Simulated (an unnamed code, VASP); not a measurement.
# As (black arsenene monolayer) in two plane-wave programs

Aim: how closely do two programs agree when they are given the same cell, functional and k mesh? Of the first pair: The structure shown is the start of the unnamed-code relaxation below; VASP solves that cell, so the two are compared at the walk's first step.

Program: the unnamed code. Level of theory: plane waves, with VASP 6.6.1 beside it; PBE with D3(BJ). Results are calculated unless marked as measured.

## Step 1: The structure

The cell holds 4 atoms: 4 As. Its edges and angles: a = 4.750 Å, b = 3.680 Å, c = 28.760 Å, α = 90.0°, β = 90.0°, γ = 90.0°. Vacuum lies along c. The height across the vacuum is the one that the program set for its solve, not the one typed.

As a file:

```cif
data_structure
_symmetry_space_group_name_H-M 'P 1'
_symmetry_Int_Tables_number 1
_cell_length_a 4.7500
_cell_length_b 3.6800
_cell_length_c 28.7600
_cell_angle_alpha 90.000
_cell_angle_beta 90.000
_cell_angle_gamma 90.000
_cell_volume 502.72
loop_
_atom_site_label
_atom_site_type_symbol
_atom_site_fract_x
_atom_site_fract_y
_atom_site_fract_z
_atom_site_occupancy
As1 As 0.09000 0.00000 0.31293 1
As2 As 0.41000 0.50000 0.31641 1
As3 As 0.91000 0.00000 0.39917 1
As4 As 0.59000 0.50000 0.39569 1
```

## Step 2: unnamed code: relaxation, PBE with D3(BJ)

The unnamed code runs on its default PAW (the set named soft_2) files.

The two programs are compared at the cell with which this relaxation starts, whose forces are those of its first step.

File input.yaml:

```yaml
crystal:
  lattice:
    - [4.75, 0.0, 0.0]
    - [0.0, 3.68, 0.0]
    - [0.0, 0.0, 20.48]
  atoms:
    - { symbol: As, position: [0.09, 0.0, 0.439453125] }
    - { symbol: As, position: [0.41, 0.5, 0.4443359375] }
    - { symbol: As, position: [0.91, 0.0, 0.560546875] }
    - { symbol: As, position: [0.59, 0.5, 0.5556640625] }
  periodic: [true, true, false]
kpoints:
  mp_grid: { grid: [8, 8, 1] }
hamiltonian:
  xc: pbe
  dispersion: d3bj
scf:
  occupations: { method: fermi_dirac, width: 0.05 }
  convergence: { dr2_threshold: 1.0e-09 }
relax:
  f_tol: 0.004
  max_steps: 90
  cell: {}
output:
  write_potential: true
  write_density: true
  volumetric_format: npy
```

Command:

```sh
$ dft run input.yaml --threads 2 --pin off --max-ram 3072MiB --backend cpu --events-out ev --progress --plain --runs-dir out
```

Numbers of over 12 decimals in the logs are rounded to 6 here.

The log of the run:

```text
Warning: crystal.periodic: the lattice vector that does not repeat stood 0.000° off the slab's normal, 20.480 Å along it as the deck builds it. The run solves the slab on a vector along the normal, 28.760 Å long, with every atom where it was (on the deck's vector they left 18.00 Å outside them, and the widest stretch free of ions among them is 2.28 Å). A fractional position that the run reports is one of the run's ce [...]
Warning: relax.cell: scf.convergence.dr2_threshold = 1e-9 eV is looser than the 2.56821170283e-10 eV advised for a relaxation that steers and ends on the stress (1e-10 eV for each atom of the cell: 4, times the square of relax.cell.stress_2d_tol = 0.05 N/m over 12.5 Å (the atoms' height at the walk's start and 5 Å past either face), 4.006e-2 GPa, over a crystal's default 0.05). What an SCF threshold leaves in a stress goes as its square root, and in the free energy as the threshold itself, and one threshold admits the most on a small cell: [figures from the program's tests cut] Set scf.convergence.dr2_threshold to 2.56821170283e-10 eV or tighter. [rest of the remark cut]
crystal.periodic: the lattice vector that does not repeat stood 0.000° off the slab's normal, 20.480 Å along it as the deck builds it. The run solves the slab on a vector along the normal, 28.760 Å long, with every atom where it was (on the deck's vector they left 18.00 Å outside them, and the widest stretch free of ions among them is 2.28 Å). A fractional position that the run reports is one of the run's cell, which [...]
Engine: dft, x86_64-unknown-linux-gnu
Pseudopotentials: kind: paw
Pseudopotential: As, paw, valence charge 15, recommended cutoff 420 eV (normal), As.paw
Functional definition: PBE
  parameter kappa = 0.804
  parameter beta = 0.066725
  exchange = pbe_x(kappa = kappa, mu = beta*pi^2/3)
  correlation = pbe_c(beta = beta)
Crystal: 4 atoms, lattice volume = 502.725 Å³
Basis set: ecut = 420 eV, 9751 PW (Γ), exchange–correlation on 64×50×400 points (8 copies of the dense FFT grid, shifted against one another)
Bands: 36, of which v1, the nominal top of the filled ones, is band 30 counted from 1 (29 counted from 0)
Symmetry: 4 space group operations
Space group: P2/m (ITA 10), of the structure as read, at distance tolerance 8.0e-5 Å
k-points: 25 of 64
Non-local potential: As, projectors of the file, l = 0: 2, l = 1: 2, l = 2: 3, l = 3: 1
[...]
Crystal: 4 atoms, lattice volume = 480.256 Å³
Basis set: ecut = 420 eV, 9451 PW (Γ), exchange–correlation on 64×50×400 points (8 copies of the dense FFT grid, shifted against one another)
iter 1 solved again at ethr=3.11e-8 eV; its pass at ethr=3.10e-3 eV (dr2=1.87e-5 eV) is discarded
SCF iter   1: F=—  HF=-19425.390965 eV  |F-HF|=—  |Δ(HF+E_count)|=         —  Δρ=8.54e-5  dr2=2.10e-5  ethr=3.11e-8  ⟨swp⟩=4.7  Hψ=5466  notcnv=0
preconditioner: auto → Resta (q_TF=auto, 1.929 Å⁻¹)  ε∞=1.7  [insulator: Δε(μ)=0.399 eV  Ē_g=8.918 eV  σ=0.050 eV  W_gap=0.96  n_scr=60 (ndim 8)  ℏωp=7.6 eV  f_vac=0.776  D(μ)=0.04/eV (n_scr^D=0)  ε∞_Penn≈1.7  vacuum switching on, ρ_ref=5.8e-3 e/Å³]
SCF iter   2: F=—  HF=-19425.390984 eV  |F-HF|=—  |Δ(HF+E_count)|=   1.95e-5  Δρ=4.29e-5  dr2=4.14e-6  ethr=3.11e-8  ⟨swp⟩=2.0  Hψ=1130  notcnv=0
SCF iter   3: F=—  HF=-19425.390919 eV  |F-HF|=—  |Δ(HF+E_count)|=   6.52e-5  Δρ=7.49e-6  dr2=3.29e-7  ethr=6.90e-9  ⟨swp⟩=2.1  Hψ=1183  notcnv=0
SCF iter   4: F=—  HF=-19425.390919 eV  |F-HF|=—  |Δ(HF+E_count)|=   2.20e-8  Δρ=1.47e-6  dr2=1.85e-8  ethr=5.49e-10  ⟨swp⟩=4.0  Hψ=1990  notcnv=0
SCF iter   5: F=-19425.390919 eV  HF=-19425.390919 eV  |F-HF|=4.44e-10  |Δ(HF+E_count)|=  8.29e-10  Δρ=4.59e-7  dr2=8.67e-10  ethr=1.67e-12  ⟨swp⟩=9.0  Hψ=7238  notcnv=0
SCF 5 converged in 5 iterations: F = -19425.390919 eV  dr2 = 8.67e-10
relax step   5: F+E_penalty+E_count = -19425.39091906 eV  Δ(F+E_penalty+E_count) = -2.953e-4 eV  max|allowed force component| = 1.032e-2 eV/Å  Δτ_max = 0.0037 Å  P = +0.028 N/m  Ω = 480.256 Å³  energy of the carried Pulay correction = +5.787e-4 eV  fix = [c, alpha, beta]  reactions: c +0.000 N/m; beta -0.000 N/m/rad  (5 SCF iters, accepted)
[...]
relax step   6: F+E_penalty+E_count = -19425.39097605 eV  Δ(F+E_penalty+E_count) = -5.698e-5 eV  max|allowed force component| = 3.507e-3 eV/Å  Δτ_max = 0.0015 Å  P = -0.004 N/m  Ω = 480.099 Å³  energy of the carried Pulay correction = +5.829e-4 eV  fix = [c, alpha, beta]  reactions: c -0.000 N/m; beta +0.000 N/m/rad  (6 SCF iters, accepted)
[...]
relax step   7: F+E_penalty+E_count = -19425.39048473 eV  Δ(F+E_penalty+E_count) = +4.913e-4 eV  max|allowed force component| = 3.476e-3 eV/Å  Δτ_max = 0.0000 Å  P = -0.006 N/m  Ω = 480.099 Å³  fix = [c, alpha, beta]  reactions: c -0.000 N/m; beta +0.000 N/m/rad  stress off target by 8.90e-3 N/m on what of the cell is left free  SCF on the basis re-selected at this cell (its energy is not comparable with the rows above)  (4 SCF iters)
basis re-selected at this cell: Δ(F+E_penalty+E_count) = +4.913e-4 eV, ΔP = -0.002 N/m vs the last step (what re-selecting the basis moved, of the pressure what is left beyond the Pulay correction that the steps carried, after the strain that the cell walked since its last selection, with what the two solves' SCF thresholds leave and, on support functions, any second-order correction that the steps lacked; it is no m [...]
SCF converged after 4 iterations
Free energy (F): -19425.390485 eV
Harris-Foulkes:  -19425.390485 eV  (|F-HF|=6.17e-9)
Internal energy: -19425.389983 eV  (E = F + TS)
E sigma→0 (E₀):  -19425.390234 eV
Entropy (-TS):   -0.000502 eV (-0.126 meV/atom)
Fermi energy:    -3.995127 eV
--- Per-component energies (eV) ---
  E_band       = -1810.661692
  E_kinetic    = 409.269849
  E_local      = -118482.356390  (includes V_loc(G=0)·N_el)
  E_nonlocal   = -2682.715465
  E_hartree    = 59164.484515
  E_xc         = -315.943244
  E_vxc        = -315.383013  (∫ρ·V_xc dr)
  E_paw        = -7338.607530  (= ΣΔE_a)
  E_vpaw       = 931.556765  (= ΣTr[D̂ρ^β])
  E_aug_tail   = 0.000029  (compensation charges beyond the density's cutoff)
  E_ewald      = 49821.506089
  E_disp       = -1.027836  (pairwise vdW)
  E_smearing   = -0.000502  (= −TS)
  E_closure    = 0.000000  (closes the sum)
  Σ components = -19425.390485   (vs F -19425.390485, Δ=0.00e0)
--- Forces (eV/Å), atoms counted from 1 ---
  atom   1  As    -0.00347646    -0.00000000     0.00113062
  atom   2  As     0.00225627     0.00000000     0.00176294
  atom   3  As     0.00347646     0.00000000    -0.00113062
  atom   4  As    -0.00225627    -0.00000000    -0.00176294
  max |Σ_I F_I| component: 4.34e-19 eV/Å
--- 2D stress c σ (N/m, compression-positive) ---
       -0.008903      -0.000000      -0.000000
       -0.000000      -0.002676      -0.000000
       -0.000000      -0.000000      -0.000000
  P = ½ c Tr σ = -0.0058 N/m
--- Band table (eV; the first three rows and the last of 25) ---
  k-point 0: bands = [... 26 lower, -7.4335, -6.2420, -5.7720, -4.5275, -3.8093, -2.3914, -1.8173, -1.1109, ... 2 higher]
  k-point 1: bands = [... 26 lower, -7.8330, -6.1762, -6.1393, -4.6683, -3.6618, -1.9218, -1.4362, -1.3487, ... 2 higher]
  k-point 2: bands = [... 26 lower, -7.8182, -6.5468, -5.9457, -5.1166, -3.2336, -3.1779, -1.8360, -1.2257, ... 2 higher]
  k-point 24: bands = [... 26 lower, -8.4999, -8.4993, -6.0693, -6.0684, -1.8226, -1.8215, 0.2893, 0.2897, ... 2 higher]
  the weakly bound empty levels are not read free of the cell's end (no_gap_told)
--- Relaxed structure (6 steps of the walk, 6 accepted, 1 SCFs on fresh bases) ---
  F+E_penalty+E_count = -19425.39048473 eV   max|allowed force component| = 3.476e-3 eV/Å   (the final SCF, on the basis selected at the relaxed cell)
  cell:  # Å, volume = 480.0988 Å³
    - [4.515538, 0.0, 0]
    - [0.0, 3.696854, 0.0]
    - [0, 0.0, 28.76]
  atoms:
    - { symbol: As, position: [0.062990, 0.0, 0.314248] }
    - { symbol: As, position: [0.437088, 0.500000, 0.314247] }
    - { symbol: As, position: [0.937010, 0.0, 0.397853] }
    - { symbol: As, position: [0.562912, 0.500000, 0.397853] }
```

Wall time 2.6 min (2 threads of AMD EPYC 7R43 (Zen 3), shared host).

Reading the cycles: dr2 is the Hartree energy of the density residual (eV), the measure of convergence; HF is the Harris–Foulkes estimate of the energy, which meets the free energy F at convergence.

## Step 3: VASP: single point, PBE with D3(BJ), start cell, pair 1

The same cell, functional, mesh and smearing now go to VASP, with its own data sets.

Lines of VASP's logs that name or quote its potential files are left out.

File INCAR:

```
SYSTEM = As
PREC = Accurate
ENCUT = 400
EDIFF = 1E-06
NELM = 120
ISMEAR = -1
SIGMA = 0.05
LREAL = .FALSE.
ALGO = Normal
GGA = PE
IVDW = 12
NBANDS = 16
LORBIT = 11
LWAVE = .FALSE.
LCHARG = .FALSE.
ISIF = 2
LDIPOL = .TRUE.
IDIPOL = 3
DIPOL = 0.5 0.5 0.356
LVHAR = .TRUE.
LASPH = .TRUE.
GGA_COMPAT = .FALSE.
EFERMI = MIDGAP
NELMDL = -8
KPAR = 2
```

File POSCAR:

```
As
1.0
    4.7500000000      0.0000000000      0.0000000000
    0.0000000000      3.6800000000      0.0000000000
    0.0000000000      0.0000000000     28.7600000000
As
4
Direct
    0.0900000000      0.0000000000      0.3129346314
    0.4100000000      0.5000000000      0.3164116828
    0.9100000000      0.0000000000      0.3991655076
    0.5900000000      0.5000000000      0.3956884561
```

File KPOINTS:

```
Automatic mesh
0
Gamma
8 8 1
0 0 0
```

PAW data sets: As (PBE family, release 64).

Command:

```sh
$ mpirun -np 2 vasp_std
```

The log of the run:

```text
[banner, memory and clock lines left out]
running    2 mpi-ranks, on    1 nodes
 distrk:  each k-point on    1 cores,    2 groups
 distr:  one band on    1 cores,    1 groups

 POSCAR found type information on POSCAR As
 POSCAR found :  1 types and       4 ions
 LDA part: xc-table for (Slater+PW92), standard interpolation
 POSCAR, INCAR and KPOINTS ok, starting setup
 FFT: planning ... GRIDC
 FFT: planning ... GRID_SOFT
 FFT: planning ... GRID
 WAVECAR not read
 entering main loop
       N       E                     dE             d eps       ncg     rms          rms(c)
DAV:   1     0.132284757173E+03    0.13228E+03   -0.49414E+03   800   0.663E+02
DAV:   2     0.135489067420E+00   -0.13215E+03   -0.12595E+03  1248   0.134E+02
DAV:   3    -0.178620016761E+02   -0.17997E+02   -0.17902E+02  1096   0.603E+01
DAV:   4    -0.182871717966E+02   -0.42517E+00   -0.42439E+00  1048   0.118E+01
DAV:   5    -0.182961670943E+02   -0.89953E-02   -0.89877E-02  1120   0.157E+00
DAV:   6    -0.182964255203E+02   -0.25843E-03   -0.25828E-03  1112   0.261E-01
DAV:   7    -0.182964319017E+02   -0.63814E-05   -0.63806E-05  1120   0.326E-02
DAV:   8    -0.182964321852E+02   -0.28349E-06   -0.28351E-06   984   0.635E-03    0.515E+00
DAV:   9    -0.181987466840E+02    0.97686E-01   -0.60254E-02  1008   0.127E+00    0.311E+00
DAV:  10    -0.181492905966E+02    0.49456E-01   -0.12419E-01  1088   0.178E+00    0.211E-01
DAV:  11    -0.181483849499E+02    0.90565E-03   -0.57805E-03  1072   0.449E-01    0.127E-01
DAV:  12    -0.181478081342E+02    0.57682E-03   -0.13971E-03  1112   0.188E-01    0.387E-02
DAV:  13    -0.181476083139E+02    0.19982E-03   -0.13485E-04  1144   0.574E-02    0.260E-02
DAV:  14    -0.181474924032E+02    0.11591E-03   -0.26389E-04  1072   0.617E-02    0.114E-02
DAV:  15    -0.181476365780E+02   -0.14417E-03   -0.46282E-05   952   0.269E-02    0.847E-03
DAV:  16    -0.181479444065E+02   -0.30783E-03   -0.60852E-05  1008   0.322E-02    0.377E-03
DAV:  17    -0.181480532709E+02   -0.10886E-03   -0.61762E-06  1000   0.110E-02    0.219E-03
DAV:  18    -0.181481287957E+02   -0.75525E-04   -0.16137E-06   872   0.515E-03    0.109E-03
DAV:  19    -0.181481497804E+02   -0.20985E-04   -0.11684E-06   896   0.335E-03    0.687E-04
DAV:  20    -0.181481696984E+02   -0.19918E-04   -0.88965E-07   832   0.272E-03    0.369E-04
DAV:  21    -0.181481791624E+02   -0.94640E-05   -0.29283E-07   856   0.159E-03    0.230E-04
DAV:  22    -0.181481870398E+02   -0.78773E-05   -0.32509E-07   800   0.136E-03    0.176E-04
DAV:  23    -0.181481891737E+02   -0.21339E-05   -0.50475E-08   864   0.613E-04    0.625E-05
DAV:  24    -0.181481900757E+02   -0.90203E-06   -0.13401E-08   760   0.337E-04
   1 F= -.19125594E+02 E0= -.19125244E+02  d E =-.701031E-03
```

Hardware: 2 MPI ranks of AMD EPYC 7R43 (Zen 3), shared host.

From OUTCAR (step 3):

```text
ion  position               nearest neighbor table
   1  0.090  0.000  0.313-   2 2.39   2 2.39   3 2.62
   2  0.410  0.500  0.316-   1 2.39   1 2.39   4 2.44
   3  0.910  0.000  0.399-   4 2.39   4 2.39   1 2.62
   4  0.590  0.500  0.396-   3 2.39   3 2.39   2 2.44

  LATTYP: Found a simple orthorhombic cell.
 ALAT       =     3.6800000000
 B/A-ratio  =     1.2907608696
 C/A-ratio  =     7.8152173913

 Subroutine GETGRP returns: Found  4 space group operations
 (whereof  2 operations were pure point group operations)

The static configuration has the point symmetry C_1h.
 The point group associated with its full space group is C_2h.

 Found     25 irreducible k-points:

   k-points           NKPTS =     25   k-points in BZ     NKDIM =     25   number of bands    NBANDS=     16

   dimension x,y,z NGX =    32 NGY =   24 NGZ =  192
   dimension x,y,z NGXF=    64 NGYF=   48 NGZF=  384

   ENCUT  =  400.0 eV  29.40 Ry    5.42 a.u.   7.75  6.00 46.90*2*pi/ulx,y,z

   NELECT =      20.0000    total number of electrons

 k-points in reciprocal lattice and weights: Automatic mesh
   0.00000000  0.00000000  0.00000000       0.016
   0.12500000  0.00000000  0.00000000       0.031
   0.25000000  0.00000000  0.00000000       0.031
   0.37500000  0.00000000  0.00000000       0.031
   0.50000000  0.00000000  0.00000000       0.016
   0.00000000  0.12500000  0.00000000       0.031
   0.12500000  0.12500000  0.00000000       0.062
   0.25000000  0.12500000  0.00000000       0.062
   0.37500000  0.12500000  0.00000000       0.062
[...]
0.37500000  0.50000000  0.00000000       0.031
   0.50000000  0.50000000  0.00000000       0.016

 dipolmoment           0.000000      0.000000      0.000004 electrons x Angstroem

 average (electrostatic) potential at core
       1 -57.9156       2 -57.8242       3 -57.9156       4 -57.8242

 E-fermi :  -2.6156

 k-point     1 :       0.0000    0.0000    0.0000
  band No.  band energies     occupation
    ...
      6      -6.4943      2.00000
      7      -6.3639      2.00000
      8      -5.0280      2.00000
      9      -4.3729      2.00000
     10      -2.7724      1.91682
     11      -2.4524      0.07370
     12      -1.7505      0.00000
     13      -1.1575      0.00000
     14       0.4834      0.00000
     15       1.2001      0.00000
    ...

 k-point     2 :       0.1250    0.0000    0.0000
  band No.  band energies     occupation
    ...
      6      -6.3052      2.00000
      7      -6.2397      2.00000
      8      -5.0549      2.00000
      9      -4.1412      2.00000
     10      -3.3794      2.00000
     11      -1.9756      0.00001
     12      -1.6028      0.00000
     13      -1.3493      0.00000
     14       0.3768      0.00000
     15       1.2956      0.00000
    ...

 k-point     3 :       0.2500    0.0000    0.0000
  band No.  band energies     occupation
    ...
      6      -6.1379      2.00000
      7      -5.5999      2.00000
      8      -5.1485      2.00000
      9      -4.2625      2.00000
     10      -3.4325      2.00000
     11      -1.8873      0.00000
     12      -1.6982      0.00000
     13      -1.0864      0.00000
     14       0.1897      0.00000
     15       1.4897      0.00000
    ...

 Edisp (eV)   -0.97740

  Total       3.79230     1.88620    -0.01150     0.00000     0.00000     0.29059
  in kB      12.08599     6.01128    -0.03666     0.00000     0.00000     0.92611
  external pressure =        6.02 kB  Pullay stress =        0.00 kB

  energy-cutoff  :      400.00
  volume of cell :      502.72
      direct lattice vectors                 reciprocal lattice vectors
     4.750000000  0.000000000  0.000000000     0.210526316  0.000000000  0.000000000
     0.000000000  3.680000000  0.000000000     0.000000000  0.271739130  0.000000000
     0.000000000  0.000000000 28.760000000     0.000000000  0.000000000  0.034770515

 POSITION                                       TOTAL-FORCE (eV/Angst)
 -----------------------------------------------------------------------------------
      0.42750      0.00000      9.00000        -1.653877      0.000000      0.660862
      1.94750      1.84000      9.10000         1.671392      0.000000     -0.720463
      4.32250      0.00000     11.48000         1.653877      0.000000     -0.660862
      2.80250      1.84000     11.38000        -1.671392      0.000000      0.720463
 -----------------------------------------------------------------------------------
    total drift:                                0.000000      0.000000      0.000019

  FREE ENERGIE OF THE ION-ELECTRON SYSTEM (eV)
  ---------------------------------------------------
  free  energy   TOTEN  =       -19.1255943776 eV

  energy  without entropy=      -19.1248933468  energy(sigma->0) =      -19.12524386

 vacuum level on the upper side and lower side of the slab         1.645         1.645

 total charge
# of ion       s       p       d       tot
------------------------------------------
    1        1.288   1.400   0.047   2.735
    2        1.274   1.451   0.053   2.778
    3        1.288   1.400   0.047   2.735
    4        1.274   1.451   0.053   2.778
--------------------------------------------------
tot          5.125   5.701   0.200  11.026

[... 3 further parts left out ...]
```

(Continued in part 2 of 2.)

[Lines on the potential files, build, host, timing and source positions are cut from VASP's logs without a mark.]

[Logs are printed without paths, hosts, clocks, repeated set-up lines and the standing remarks that a program may print on its own settings, such as how far it seeks lower states.]

[Hosts, paths, dates, database ids (printed as entryN), source tags and the programs' standing remarks are cut or masked in the printed files.]

[VASP runs that did not converge can be left out without a line of their own.]
